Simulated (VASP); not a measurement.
TePb2Se:

```
CELL_PARAMETERS angstrom
0.00000 -3.18086 -3.18086
-3.18086 0.00000 -3.18086
3.18086 3.18086 -6.36172
ATOMIC_POSITIONS crystal
Pb 0.50000 0.50000 0.50000
Pb 0.00000 0.00000 0.00000
Te 0.75000 0.75000 0.75000
Se 0.25000 0.25000 0.25000
```

The cell comes from a database or a generator and needn't be the stable form of this composition.

| Quantity | Value |
| --- | --- |
| Program | VASP 6.6.1 |
| Task | relaxation of cell and atoms |
| Functional | LDA |
| Potentials or basis | VASP PAW LDA potentials, release 64 (Pb_d, Te, Se) |
| Cutoff | 300 eV |
| k mesh | 5 × 5 × 5 |
| Occupations | gaussian, width 0.02 eV |
| Spin | no spin polarisation |

At the start: pressure -3.3 GPa; volume 32.18 Å³/atom.

Where does the relaxation end?

Over 8 steps the energy falls by 50.4 meV/atom and the volume is 29.73 Å³/atom (-7.6 %); space group R-3m (No. 166, to 0.05 Å).

Step by step:
```
step  energy change (eV)  largest force (eV/Å)  pressure (GPa)  volume (Å³)
   1              0.0000                0.7149           -3.27       128.73
   2             -0.1390                0.6578            1.20       116.90
   3             -0.1411                0.6699            0.71       118.03
   4             -0.1814                0.3789            0.50       118.14
   5             -0.2007                0.0164            0.32       118.28
   6             -0.2007                0.0017            0.32       118.28
   7             -0.2009                0.0106           -0.20       119.55
   8             -0.2014                0.0033            0.00       118.93
```

Final structure:
```
Pb Te Se
1.0
     0.00000   -3.09931   -3.09931
    -3.09931    0.00000   -3.09931
     3.09397    3.09397   -6.19328
Pb Te Se
2 1 1
Cartesian
  -0.0709 -0.0709 -6.1277
  -3.0310 -3.0310 -6.2669
  -0.0040 -0.0040 -9.2939
  -0.0013 -0.0013 -3.0980
```

Time and hardware: the LDA cell relaxation behind this (4 atoms in its input) took 2 min of wall time on one MPI rank of Intel Xeon 6975P-C (Granite Rapids). The command was `mpirun -np 1 vasp_std > vasp.out`. The host was shared with other jobs, which can slow a run.
